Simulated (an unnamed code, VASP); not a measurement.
# Cross-check of Ni (linear Ni chain) between VASP and the unnamed code, part 2 of 2

One calculation is typed for both programs; each brings its own data sets. How far apart do they land? The structure shown is the end of the unnamed-code relaxation below.

VASP 6.6.1 and the unnamed code.

So far: Starting point; the unnamed code: relaxation, PBE; VASP: single point, PBE; Side by side.

**5. The unnamed code: relaxation, RPBE**

Level of this step: the unnamed code beside VASP: Kohn-Sham DFT, plane waves, RPBE (unnamed code).

This run makes the geometry at which the two programs are then compared. The cell compared in this pair holds 243.87 Å³, against 240.04 Å³ for the pair before.

The structure compared here is the end of the unnamed-code relaxation.

File input.yaml:

```yaml
crystal:
  lattice:
    - [7.5, 0.0, 0.0]
    - [0.0, 7.5, 0.0]
    - [0.0, 0.0, 4.712]
  atoms:
    - { symbol: Ni, position: [0.5, 0.5, 0.0], spin: 1.0 }
    - { symbol: Ni, position: [0.5, 0.5, 0.5], spin: -1.0 }
magnetization:
  spin_polarized: true
kpoints:
  mp_grid: { grid: [1, 1, 17] }
scf:
  occupations: { method: fermi_dirac, width: 0.05 }
hamiltonian:
  xc: rpbe
relax:
  cell: { fix: [a, b, alpha, beta, gamma] }
  max_steps: 60
```

Command:

```sh
$ dft run input.yaml --threads 4 --pin off --max-ram 8192MiB --backend cpu --events-out ev --progress --plain --runs-dir out
```

Numbers of over 12 decimals in the logs are rounded to 6 here.

The program printed:

```text
[...]
Crystal: 2 atoms, lattice volume = 265.050 Å³
Basis set: ecut = 420 eV, 5191 PW (Γ), exchange–correlation on 108×108×64 points (8 copies of the dense FFT grid, shifted against one another)
Bands: 23, of which v1, the nominal top of the filled ones, is band 18 counted from 1 (17 counted from 0)
Symmetry: 16 space group operations
[...]
0.000000      -0.123199       0.000000
        0.000000       0.000000      -0.001191
  P = ⅓ Tr σ = -0.0825 GPa (-0.825 kbar)
--- Relaxed structure (6 steps of the walk, 6 accepted, 1 SCFs on fresh bases) ---
[...]
cell:  # Å, volume = 243.8674 Å³
    - [7.5, 0.0, 0.0]
    - [0.0, 7.5, 0.0]
    - [0.0, 0.0, 4.335420]
  atoms:
    - { symbol: Ni, position: [0.5, 0.5, 0.0] }
    - { symbol: Ni, position: [0.5, 0.5, 0.5] }
[key lines of the parts left out:]
SCF converged after 10 iterations
Magnetization: 0.0000 μB (18.0000 up, 18.0000 down)
Free energy (F): -11684.177059 eV
Fermi energy:    -2.924340 eV
```

Elapsed: 19 s, on 4 threads of Arm Neoverse V1, shared host.

**6. VASP: single point, RPBE**

The same cell, functional, mesh and smearing now go to VASP, with its own data sets.

File INCAR:

```
SYSTEM = Ni
PREC = Accurate
ENCUT = 600
EDIFF = 1E-06
NELM = 200
ISMEAR = -1
SIGMA = 0.05
LREAL = .FALSE.
ALGO = Normal
GGA = RP
NBANDS = 17
ISPIN = 2
MAGMOM = 0 -0
LASPH = .TRUE.
LMAXMIX = 4
LORBIT = 11
LWAVE = .FALSE.
LCHARG = .FALSE.
ISIF = 2
GGA_COMPAT = .FALSE.
KPAR = 2
```

File POSCAR:

```
Ni
1.0
    7.5000000000      0.0000000000      0.0000000000
    0.0000000000      7.5000000000      0.0000000000
    0.0000000000      0.0000000000      4.3354196102
Ni
2
Direct
    0.5000000000      0.5000000000      0.0000000000
    0.5000000000      0.5000000000      0.5000000000
```

File KPOINTS:

```
Automatic mesh
0
Gamma
1 1 17
0 0 0
```

PAW data sets: Ni (PBE family, release 64).

Command:

```sh
$ mpirun -np 2 vasp_std
```

The program printed:

```text
[banner, memory and clock lines left out]
running    2 mpi-ranks, on    1 nodes
[...]
|                                                                             |
|               ----> ADVICE to this user running VASP <----                  |
|                                                                             |
|     You enforced a specific xc type in the INCAR file but a different       |
|     [... a line on the potential file left out ...]
|     I HOPE YOU KNOW WHAT YOU ARE DOING!                                     |
|                                                                             |

 LDA part: xc-table for (Slater+PW92), standard interpolation
 POSCAR, INCAR and KPOINTS ok, starting setup
[...]
entering main loop
       N       E                     dE             d eps       ncg     rms          rms(c)
DAV:   1     0.952247183926E+02    0.95225E+02   -0.71460E+03   612   0.978E+02
DAV:   2    -0.196460919610E+01   -0.97189E+02   -0.88813E+02   615   0.207E+02
DAV:   3    -0.527060811191E+01   -0.33060E+01   -0.32575E+01   714   0.446E+01
DAV:   4    -0.530458197611E+01   -0.33974E-01   -0.33958E-01   758   0.586E+00
[...]
DAV:  23    -0.465841184678E+01   -0.17375E-05   -0.89517E-06   612   0.231E-02    0.213E-03
DAV:  24    -0.465841307348E+01   -0.12267E-05   -0.39306E-06   604   0.167E-02    0.404E-04
DAV:  25    -0.465841273442E+01    0.33907E-06   -0.15715E-06   596   0.109E-02
   1 F= -.46584127E+01 E0= -.46086516E+01  d E =-.995222E-01  mag=    -0.0000
```

OUTCAR, selected parts (step 6):

```text
  Total       -0.1977249     -0.1977249      0.1324183      0.0000000      0.0000000      0.0000000
  in kB       -1.2990276     -1.2990276      0.8699715      0.0000000      0.0000000      0.0000000
  external PRESSURE =      -0.5760279 kB  Pullay stress =       0.0000000 kB

 POSITION                                       TOTAL-FORCE (eV/Angst)
 -----------------------------------------------------------------------------------
      3.75000      3.75000      0.00000         0.000000      0.000000     -0.000000
      3.75000      3.75000      2.16771         0.000000      0.000000      0.000000
 -----------------------------------------------------------------------------------
    total drift:                                0.000000      0.000000     -0.000000

  FREE ENERGIE OF THE ION-ELECTRON SYSTEM (eV)
  ---------------------------------------------------
  free  energy   TOTEN  =        -4.6584127344 eV

  energy  without entropy=       -4.5588905376  energy(sigma->0) =       -4.60865164

 magnetization (x)
# of ion       s       p       d       tot
------------------------------------------
    1       -0.000  -0.000  -0.000  -0.000
    2       -0.000  -0.000  -0.000  -0.000
--------------------------------------------------
tot         -0.000  -0.000  -0.000  -0.000

[... 3 further parts left out ...]
[key lines of the parts left out:]
E-fermi :  -3.7000
```

This run allows spin, but its moments start at zero, where symmetry between the spins tends to hold them, although Ni can carry a moment.

**7. Comparison**

What differs besides the data sets and the points named for the pairs above, as far as they apply: the data sets hold 36 valence electrons in the unnamed code (on its default PAW (the set named soft_2) files) and 20 in VASP; the unnamed code makes its cores anew for this functional, VASP keeps those of its PBE data sets. Total energies have different zeros and are not compared.

The two programs side by side:

```csv
quantity,unnamed code,VASP,difference
pressure (GPa),-0.08,-0.06,-0.02
```

**8. Summary of results**

```
difference in pressure (single point, PBE)  : -0.021 GPa
difference in pressure (single point, RPBE) : -0.025 GPa
```

The difference in pressure is -0.025 GPa (single point, RPBE), within the 1 GPa picked in this series as the mark of a large difference. The data sets hold unlike numbers of valence electrons (36 in the unnamed code and 20 in VASP), so part of the differences may come from the potentials. How closely two codes agree says nothing of how well the functional describes the real material.

[Lines on the potential files, build, host, timing and source positions are cut from VASP's logs without a mark.]

[Logs are printed without paths, hosts, clocks, repeated set-up lines and the standing remarks that a program may print on its own settings, such as how far it seeks lower states.]

[Hosts, paths, dates, database ids (printed as entryN), source tags and the programs' standing remarks are cut or masked in the printed files.]

[VASP runs that did not converge can be left out without a line of their own.]
